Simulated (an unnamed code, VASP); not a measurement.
# Cross-check of BP (honeycomb BP monolayer) between VASP and the unnamed code

Aim: how closely do two programs agree when they are given the same cell, functional and k mesh? The structure shown is the end of the unnamed-code relaxation below.

Program: the unnamed code. Level of theory: plane waves, with VASP 6.6.1 beside it; PBE with D3(BJ). Results are calculated unless marked as measured.

## Step 1: The starting structure

The cell holds 2 atoms: 1 P and 1 B. Cell: a = 3.206 Å, b = 3.206 Å, c = 31.000 Å, α = 90.0°, β = 90.0°, γ = 120.0°. Vacuum lies along c.

Structure file:

```cif
data_structure
_symmetry_space_group_name_H-M 'P 1'
_symmetry_Int_Tables_number 1
_cell_length_a 3.2057
_cell_length_b 3.2057
_cell_length_c 31.0000
_cell_angle_alpha 90.000
_cell_angle_beta 90.000
_cell_angle_gamma 120.000
_cell_volume 275.88
loop_
_atom_site_label
_atom_site_type_symbol
_atom_site_fract_x
_atom_site_fract_y
_atom_site_fract_z
_atom_site_occupancy
P1 P 0.66667 0.33333 0.50000 1
B2 B 0.33333 0.66667 0.50000 1
```

## Step 2: unnamed code: relaxation, PBE with D3(BJ)

The unnamed code runs on its PAW soft_1 files.

This run makes the geometry at which the two programs are then compared.

File input.yaml:

```yaml
crystal:
  lattice:
    - [3.21, 0.0, 0.0]
    - [-1.605, 2.7799415461, 0.0]
    - [0.0, 0.0, 31.0]
  atoms:
    - { symbol: P, position: [0.6666666667, 0.3333333333, 0.5] }
    - { symbol: B, position: [0.3333333333, 0.6666666667, 0.5] }
  periodic: [true, true, false]
kpoints:
  mp_grid: { grid: [12, 12, 1] }
hamiltonian:
  xc: pbe
  dispersion: d3bj
  pseudopotentials: { kind: paw, paw: { folder: soft_1 } }
scf:
  occupations: { method: fermi_dirac, width: 0.05 }
  convergence: { dr2_threshold: 1.0e-09 }
relax:
  f_tol: 0.004
  max_steps: 90
  cell: {}
output:
  write_potential: true
  write_density: true
  volumetric_format: npy
```

Command:

```bash
dft run input.yaml --threads 2 --pin off --max-ram 3072MiB --backend cpu --events-out ev --progress --plain --runs-dir out
```

Numbers of over 12 decimals in the logs are rounded to 6 here.

Output:

```text
Warning: relax.cell: scf.convergence.dr2_threshold = 1e-9 eV is looser than the 2e-10 eV advised for a relaxation that steers and ends on the stress (1e-10 eV for each atom of the cell: 2). What an SCF threshold leaves in a stress goes as its square root, and in the free energy as the threshold itself, and one threshold admits the most on a small cell: [figures from the program's tests cut] Set scf.convergence.dr2_threshold to 2e-10 eV or tighter. The threshold is an SCF's pass mark: one that does not reach it within its budget of iterations ends unconverged, or closes short of it on a stop that the run arms, and scf.convergence.dr2_threshold's page says what that costs each kind of run
Engine: dft, x86_64-unknown-linux-gnu
Pseudopotentials: kind: paw
Pseudopotential: P, paw, valence charge 5, recommended cutoff 420 eV (normal), soft_1/P.paw
Pseudopotential: B, paw, valence charge 3, recommended cutoff 420 eV (normal), soft_1/B.paw
Functional definition: PBE
  parameter kappa = 0.804
  parameter beta = 0.066725
  exchange = pbe_x(kappa = kappa, mu = beta*pi^2/3)
  correlation = pbe_c(beta = beta)
Crystal: 2 atoms, lattice volume = 276.632 Å³
Basis set: ecut = 420 eV, 5479 PW (Γ), exchange–correlation on 48×48×432 points (8 copies of the dense FFT grid, shifted against one another)
Bands: 8, of which v1, the nominal top of the filled ones, is band 4 counted from 1 (3 counted from 0)
Symmetry: 12 space group operations
Space group: P-6m2 (ITA 187), of the structure as read, at distance tolerance 6.5e-5 Å
k-points: 19 of 144 (time reversal used)
Non-local potential: P, projectors of the file, l = 0: 2, l = 1: 2, l = 2: 1
Non-local potential: B, projectors of the file, l = 0: 2, l = 1: 2, l = 2: 1
PAW form: soft (Blöchl's): semilocal exchange-correlation on the pseudo side does not see the compensation charge
PAW one-centre angular grid: P, 110 points (default); XC on 64 Gauss nodes
PAW one-centre angular grid: B, 110 points (default); XC on 64 Gauss nodes
Initial density: superposition of atomic densities (neutral atoms: chi_scale 0, normalization atom)
Initial wavefunctions: pseudopotential atomic-orbital guess
Functional: x = pbe(κ = 0.804, μ = 0.219515), c = pbe(β = 0.066725)
SCF iter   1: F=—  HF=-912.764146 eV  |F-HF|=—  |Δ(HF+E_count)|=         —  Δρ=2.71e-2  dr2=2.47e0  ethr=3.10e-3  ⟨swp⟩=12.6  Hψ=2237  notcnv=0
preconditioner: auto → LDOS  [metal: Δε(μ)=0.029 eV  Ē_g=11.992 eV  σ=0.050 eV  W_gap=0.15  n_scr=14 (ndim 8)  ℏωp=6.3 eV  f_vac=0.818  D(μ)=0.27/eV (n_scr^D=4)  β→1.0]
SCF iter   2: F=—  HF=-912.213689 eV  |F-HF|=—  |Δ(HF+E_count)|=   5.50e-1  Δρ=1.52e-2  dr2=8.92e-1  ethr=3.10e-3  ⟨swp⟩=4.8  Hψ=659  notcnv=0
preconditioner: auto → none  [insulator: Δε(μ)=1.622 eV  Ē_g=10.882 eV  σ=0.050 eV  W_gap=1.00  n_scr=14 (ndim 8)  ℏωp=6.3 eV  f_vac=0.835  D(μ)=0.00/eV (n_scr^D=0)  ε∞_Penn≈1.3  β→0.5]
SCF iter   3: F=—  HF=-911.938664 eV  |F-HF|=—  |Δ(HF+E_count)|=   2.75e-1  Δρ=1.82e-3  dr2=5.49e-3  ethr=3.10e-3  ⟨swp⟩=3.7  Hψ=518  notcnv=0
SCF iter   4: F=—  HF=-911.941090 eV  |F-HF|=—  |Δ(HF+E_count)|=   2.43e-3  Δρ=5.34e-4  dr2=4.11e-4  ethr=6.86e-5  ⟨swp⟩=3.6  Hψ=376  notcnv=0  defer=1
SCF iter   5: F=—  HF=-911.941680 eV  |F-HF|=—  |Δ(HF+E_count)|=   5.91e-4  Δρ=5.39e-5  dr2=4.45e-6  ethr=5.13e-6  ⟨swp⟩=3.7  Hψ=349  notcnv=0
SCF iter   6: F=—  HF=-911.941693 eV  |F-HF|=—  |Δ(HF+E_count)|=   1.28e-5  Δρ=1.66e-5  dr2=6.28e-7  ethr=5.56e-8  ⟨swp⟩=3.3  Hψ=340  notcnv=0
SCF iter   7: F=—  HF=-911.941696 eV  |F-HF|=—  |Δ(HF+E_count)|=   2.94e-6  Δρ=3.09e-6  dr2=3.42e-8  ethr=7.85e-9  ⟨swp⟩=2.4  Hψ=273  notcnv=0
SCF iter   8: F=-911.941696 eV  HF=-911.941696 eV  |F-HF|=5.50e-9  |Δ(HF+E_count)|=   3.62e-8  Δρ=5.92e-7  dr2=8.16e-10  ethr=1.25e-11  ⟨swp⟩=10.6  Hψ=1185  notcnv=0
SCF 1 converged in 8 iterations: F = -911.941696 eV  dr2 = 8.16e-10
  greatest PAW one-centre occupation: 0.767 electrons in one spin orbital (limit 2), on the P atom at site 0 (counted from 0), in its partial waves of l = 0
relax step   1: F+E_penalty+E_count = -911.94169606 eV  Δ(F+E_penalty+E_count) = +0.000e0 eV  max|allowed force component| = 1.665e-16 eV/Å  Δτ_max = 0.0000 Å  P = -0.252 N/m  Ω = 276.632 Å³  fix = [c, alpha, beta]  reactions: c -0.000 N/m  (8 SCF iters, accepted)
[...]
relax step   2: F+E_penalty+E_count = -911.94184261 eV  Δ(F+E_penalty+E_count) = -1.465e-4 eV  max|allowed force component| = 5.644e-16 eV/Å  Δτ_max = 0.0000 Å  P = -0.138 N/m  Ω = 276.292 Å³  energy of the carried Pulay correction = +1.312e-5 eV  fix = [c, alpha, beta]  reactions: c -0.000 N/m  (5 SCF iters, accepted)
[...]
relax step   3: F+E_penalty+E_count = -911.94191454 eV  Δ(F+E_penalty+E_count) = -7.194e-5 eV  max|allowed force component| = 1.388e-16 eV/Å  Δτ_max = 0.0000 Å  P = +0.001 N/m  Ω = 275.885 Å³  energy of the carried Pulay correction = +2.887e-5 eV  fix = [c, alpha, beta]  reactions: c +0.000 N/m  (6 SCF iters, accepted)
[...]
relax step   4: F+E_penalty+E_count = -911.94188696 eV  Δ(F+E_penalty+E_count) = +2.758e-5 eV  max|allowed force component| = 1.758e-16 eV/Å  Δτ_max = 0.0000 Å  P = +0.000 N/m  Ω = 275.885 Å³  fix = [c, alpha, beta]  reactions: c +0.000 N/m  stress off target by 1.47e-4 N/m on what of the cell is left free  SCF on the basis re-selected at this cell (its energy is not comparable with the rows above)  (4 SCF iters)
basis re-selected at this cell: Δ(F+E_penalty+E_count) = +2.758e-5 eV, ΔP = -0.001 N/m vs the last step (what re-selecting the basis moved, of the pressure what is left beyond the Pulay correction that the steps carried, after the strain that the cell walked since its last selection, with what the two solves' SCF thresholds leave and, on support functions, any second-order correction that the steps lacked; it is no m [...]
SCF converged after 4 iterations
Free energy (F): -911.941887 eV
Harris-Foulkes:  -911.941887 eV  (|F-HF|=1.13e-10)
Internal energy: -911.941883 eV  (E = F + TS)
E sigma→0 (E₀):  -911.941885 eV
Entropy (-TS):   -0.000004 eV (-0.002 meV/atom)
Fermi energy:    -4.665711 eV
--- Per-component energies (eV) ---
  E_band       = -89.141140
  E_kinetic    = 117.719309
  E_local      = -4709.812996  (includes V_loc(G=0)·N_el)
  E_nonlocal   = 40.723204
  E_hartree    = 2285.563815
  E_xc         = -105.064265
  E_vxc        = -98.591317  (∫ρ·V_xc dr)
  E_paw        = -636.410001  (= ΣΔE_a)
  E_vpaw       = -10.306993  (= ΣTr[D̂ρ^β])
  E_aug_tail   = 0.000005  (compensation charges beyond the density's cutoff)
  E_ewald      = 2095.596174
  E_disp       = -0.257129  (pairwise vdW)
  E_smearing   = -0.000004  (= −TS)
  E_closure    = -0.000000  (closes the sum)
  Σ components = -911.941887   (vs F -911.941887, Δ=0.00e0)
--- Forces (eV/Å), atoms counted from 1 ---
  atom   1  P     -0.00000000    -0.00000000     0.00000000
  atom   2  B     -0.00000000    -0.00000000     0.00000000
  max |Σ_I F_I| component: 3.89e-16 eV/Å
--- 2D stress c σ (N/m, compression-positive) ---
        0.000147      -0.000000      -0.000000
        0.000000       0.000147      -0.000000
       -0.000000      -0.000000       0.000000
  P = ½ c Tr σ = 0.0001 N/m
--- Band table (eV; the first three rows and the last of 19) ---
  k-point 0: bands = ["-18.8283", "-9.2791", "-6.7687", "-6.7687", "-1.3642", "-0.4413", "-0.4413", "-0.2517"]
  k-point 1: bands = ["-18.7223", "-9.1640", "-7.3051", "-6.9739", "-1.2461", "-0.6256", "-0.1189", "-0.0108"]
  k-point 2: bands = ["-18.4073", "-8.8213", "-8.5697", "-7.4482", "-1.1478", "-0.7534", "0.2773", "0.7658"]
  k-point 18: bands = ["-15.3790", "-13.0365", "-11.4042", "-5.1094", "-4.2220", "1.2652", "2.1907", "3.3543"]
  the weakly bound empty levels are not read free of the cell's end (no_gap_told)
--- Relaxed structure (3 steps of the walk, 3 accepted, 1 SCFs on fresh bases) ---
  F+E_penalty+E_count = -911.94188696 eV   max|allowed force component| = 1.758e-16 eV/Å   (the final SCF, on the basis selected at the relaxed cell)
  cell:  # Å, volume = 275.8846 Å³
    - [3.205661, -2.408596313760696e-19, 0]
    - [-1.602831, 2.776184, 0]
    - [0, 0, 31.0]
  atoms:
    - { symbol: P, position: [0.666667, 0.333333, 0.5] }
    - { symbol: B, position: [0.333333, 0.666667, 0.5] }
```

Elapsed: 6.4 s, on 2 threads of Intel Xeon 6975P-C (Granite Rapids), shared host; peak memory 0.5 GiB.

In the SCF lines HF is the Harris–Foulkes energy and dr2 the Hartree energy of the density residual, in eV; the loop may stop once dr2 is under the threshold and the program's other checks hold. Hψ counts applications of the Hamiltonian.

## Step 3: VASP: single point, PBE with D3(BJ)

The same cell, functional, mesh and smearing now go to VASP, with its own data sets.

Lines of VASP's logs that name or quote its potential files are left out.

File INCAR:

```
SYSTEM = BP
PREC = Accurate
ENCUT = 420
EDIFF = 1E-06
NELM = 120
ISMEAR = -1
SIGMA = 0.05
LREAL = .FALSE.
ALGO = Normal
GGA = PE
IVDW = 12
NBANDS = 10
LORBIT = 11
LWAVE = .FALSE.
LCHARG = .FALSE.
ISIF = 2
LDIPOL = .TRUE.
IDIPOL = 3
DIPOL = 0.5 0.5 0.5
LVHAR = .TRUE.
LASPH = .TRUE.
GGA_COMPAT = .FALSE.
EFERMI = MIDGAP
NELMDL = -8
```

File POSCAR:

```
BP
1.0
    3.2056610586      0.0000000000      0.0000000000
   -1.6028305293      2.7761839127      0.0000000000
    0.0000000000      0.0000000000     31.0000000000
P B
1 1
Direct
    0.6666666667      0.3333333333      0.5000000000
    0.3333333333      0.6666666667      0.5000000000
```

File KPOINTS:

```
Automatic mesh
0
Gamma
12 12 1
0 0 0
```

PAW data sets: P and B (PBE family, release 64).

Command:

```bash
mpirun -np 1 vasp_std
```

Output:

```text
[banner, memory and clock lines left out]
running    1 mpi-ranks, on    1 nodes
 distrk:  each k-point on    1 cores,    1 groups
 distr:  one band on    1 cores,    1 groups

 POSCAR found type information on POSCAR P B
 POSCAR found :  2 types and       2 ions
 LDA part: xc-table for (Slater+PW92), standard interpolation
 POSCAR, INCAR and KPOINTS ok, starting setup
 FFT: planning ... GRIDC
 FFT: planning ... GRID_SOFT
 FFT: planning ... GRID
 WAVECAR not read
 entering main loop
       N       E                     dE             d eps       ncg     rms          rms(c)
DAV:   1     0.521549272992E+02    0.52155E+02   -0.22310E+03   380   0.432E+02
DAV:   2    -0.771089279082E+01   -0.59866E+02   -0.51315E+02   578   0.846E+01
DAV:   3    -0.129788469018E+02   -0.52680E+01   -0.52605E+01   544   0.377E+01
DAV:   4    -0.130446694614E+02   -0.65823E-01   -0.65804E-01   624   0.472E+00
DAV:   5    -0.130451219724E+02   -0.45251E-03   -0.45246E-03   598   0.316E-01
DAV:   6    -0.130451240839E+02   -0.21115E-05   -0.21108E-05   614   0.204E-02
DAV:   7    -0.130451241006E+02   -0.16732E-07   -0.17242E-07   654   0.155E-03
DAV:   8    -0.130451241006E+02   -0.35755E-10   -0.20163E-09   624   0.126E-04    0.721E+00
DAV:   9    -0.123394223235E+02    0.70570E+00   -0.21879E+00   468   0.594E+00    0.384E+00
DAV:  10    -0.121879045441E+02    0.15152E+00   -0.32408E-01   574   0.288E+00    0.125E+00
DAV:  11    -0.121721229649E+02    0.15782E-01   -0.56544E-02   546   0.115E+00    0.272E-01
DAV:  12    -0.121701442889E+02    0.19787E-02   -0.16213E-03   544   0.242E-01    0.102E-01
DAV:  13    -0.121695297064E+02    0.61458E-03   -0.35979E-04   502   0.111E-01    0.464E-02
DAV:  14    -0.121694561289E+02    0.73578E-04   -0.66595E-04   460   0.965E-02    0.500E-02
[...]
DAV:  18    -0.121706611813E+02   -0.42639E-03   -0.46137E-05   422   0.200E-02    0.495E-03
DAV:  19    -0.121706804076E+02   -0.19226E-04   -0.77368E-07   612   0.356E-03    0.322E-03
DAV:  20    -0.121707370280E+02   -0.56620E-04   -0.56159E-06   486   0.712E-03    0.105E-03
DAV:  21    -0.121707457648E+02   -0.87368E-05   -0.29245E-07   624   0.215E-03    0.120E-03
DAV:  22    -0.121707533504E+02   -0.75856E-05   -0.24135E-07   540   0.168E-03    0.223E-04
DAV:  23    -0.121707552572E+02   -0.19068E-05   -0.37540E-08   590   0.611E-04    0.474E-04
DAV:  24    -0.121707566413E+02   -0.13841E-05   -0.15472E-08   486   0.445E-04    0.306E-04
DAV:  25    -0.121707569234E+02   -0.28214E-06   -0.48191E-10   558   0.114E-04
   1 F= -.12427918E+02 E0= -.12427916E+02  d E =-.342705E-05
```

OUTCAR, selected parts (step 3):

```text
ion  position               nearest neighbor table
   1  0.667  0.333  0.500-   2 1.85   2 1.85   2 1.85
   2  0.333  0.667  0.500-   1 1.85   1 1.85   1 1.85

  LATTYP: Found a hexagonal cell.
 ALAT       =     3.2056610586
 C/A-ratio  =     9.6703922945

 Subroutine GETGRP returns: Found 12 space group operations
 (whereof 12 operations were pure point group operations)

The static configuration has the point symmetry D_3h.

 Found     19 irreducible k-points:

   k-points           NKPTS =     19   k-points in BZ     NKDIM =     19   number of bands    NBANDS=     10

   dimension x,y,z NGX =    24 NGY =   24 NGZ =  210
   dimension x,y,z NGXF=    48 NGYF=   48 NGZF=  420

   ENCUT  =  420.0 eV  30.87 Ry    5.56 a.u.   5.36  5.36 51.80*2*pi/ulx,y,z

   NELECT =       8.0000    total number of electrons

 k-points in reciprocal lattice and weights: Automatic mesh
   0.00000000  0.00000000  0.00000000       0.007
   0.08333333  0.00000000  0.00000000       0.042
   0.16666667  0.00000000  0.00000000       0.042
   0.25000000  0.00000000  0.00000000       0.042
   0.33333333  0.00000000  0.00000000       0.042
   0.41666667  0.00000000  0.00000000       0.042
   0.50000000  0.00000000  0.00000000       0.021
   0.08333333  0.08333333  0.00000000       0.042
   0.16666667  0.08333333  0.00000000       0.083
[...]
0.33333333  0.25000000  0.00000000       0.083
   0.33333333  0.33333333  0.00000000       0.014

 dipolmoment           0.000000      0.000000     -0.000000 electrons x Angstroem

 average (electrostatic) potential at core
       1 -92.4419       2 -36.5214

 E-fermi :  -3.6302

 k-point     1 :       0.0000    0.0000    0.0000
  band No.  band energies     occupation
      1     -17.7869      2.00000
      2      -8.2432      2.00000
      3      -5.7197      2.00000
      4      -5.7197      2.00000
      5      -0.3213      0.00000
      6       0.6076      0.00000
      7       0.6076      0.00000
      8       0.7868      0.00000
      9       1.0317      0.00000
    ...

 k-point     2 :       0.0833    0.0000    0.0000
  band No.  band energies     occupation
      1     -17.6808      2.00000
      2      -8.1282      2.00000
      3      -6.2569      2.00000
      4      -5.9251      2.00000
      5      -0.2030      0.00000
      6       0.4226      0.00000
      7       0.9197      0.00000
      8       1.0404      0.00000
      9       1.1693      0.00000
    ...

 k-point     3 :       0.1667    0.0000    0.0000
  band No.  band energies     occupation
      1     -17.3655      2.00000
      2      -7.7858      2.00000
      3      -7.5224      2.00000
      4      -6.3995      2.00000
      5      -0.1016      0.00000
      6       0.2908      0.00000
      7       1.3162      0.00000
      8       1.5762      0.00000
      9       1.8966      0.00000
    ...

 Edisp (eV)   -0.25716

  Total      -0.04186    -0.04186    -0.00385     0.00000     0.00000     0.00000
  in kB      -0.24312    -0.24312    -0.02235     0.00000     0.00000     0.00000
  external pressure =       -0.17 kB  Pullay stress =        0.00 kB

  energy-cutoff  :      420.00
  volume of cell :      275.88
      direct lattice vectors                 reciprocal lattice vectors
     3.205661059  0.000000000  0.000000000     0.311948139  0.180103342  0.000000000
    -1.602830529  2.776183913  0.000000000     0.000000000  0.360206684  0.000000000
     0.000000000  0.000000000 31.000000000     0.000000000  0.000000000  0.032258065

 POSITION                                       TOTAL-FORCE (eV/Angst)
 -----------------------------------------------------------------------------------
      1.60283      0.92539     15.50000         0.000000      0.000000      0.000000
     -0.00000      1.85079     15.50000        -0.000000      0.000000      0.000000
 -----------------------------------------------------------------------------------
    total drift:                               -0.000000      0.000000      0.000000

  FREE ENERGIE OF THE ION-ELECTRON SYSTEM (eV)
  ---------------------------------------------------
  free  energy   TOTEN  =       -12.4279179357 eV

  energy  without entropy=      -12.4279145086  energy(sigma->0) =      -12.42791622

 vacuum level on the upper side and lower side of the slab         1.040         1.040

 total charge
# of ion       s       p       d       tot
------------------------------------------
    1        0.991   1.627   0.000   2.618
    2        0.700   1.254   0.000   1.954
--------------------------------------------------
tot          1.692   2.880   0.000   4.572

[... 3 further parts left out ...]
```

## Step 4: Differences

Known differences besides the potentials themselves: the unnamed code cuts the interaction across the vacuum, VASP repeats the sheet with a dipole correction (LDIPOL). Total energies have different zeros and are not compared.

The two programs side by side:

| quantity | unnamed code | VASP | difference |
| --- | --- | --- | --- |
| gap on the k mesh (eV) | 0.887 | 0.900 | -0.013 |

A gap on the mesh is an upper bound, since the band edges may lie between its points. Where the cell holds vacuum, a pressure given here is an average over it and none of the material.

## Step 5: Outcome

```
difference in gap on the k mesh (single point, PBE with D3(BJ)) : -0.013 eV
```

The difference in gap on the k mesh is -0.013 eV (single point, PBE with D3(BJ)), within the 0.08 eV picked in this series as the mark of a large difference. How closely two codes agree says nothing of how well the functional describes the real material.

[Lines on the potential files, build, host, timing and source positions are cut from VASP's logs without a mark.]

[Logs are printed without paths, hosts, clocks, repeated set-up lines and the standing remarks that a program may print on its own settings, such as how far it seeks lower states.]

[Hosts, paths, dates, database ids (printed as entryN), source tags and the programs' standing remarks are cut or masked in the printed files.]

[VASP runs that did not converge can be left out without a line of their own.]
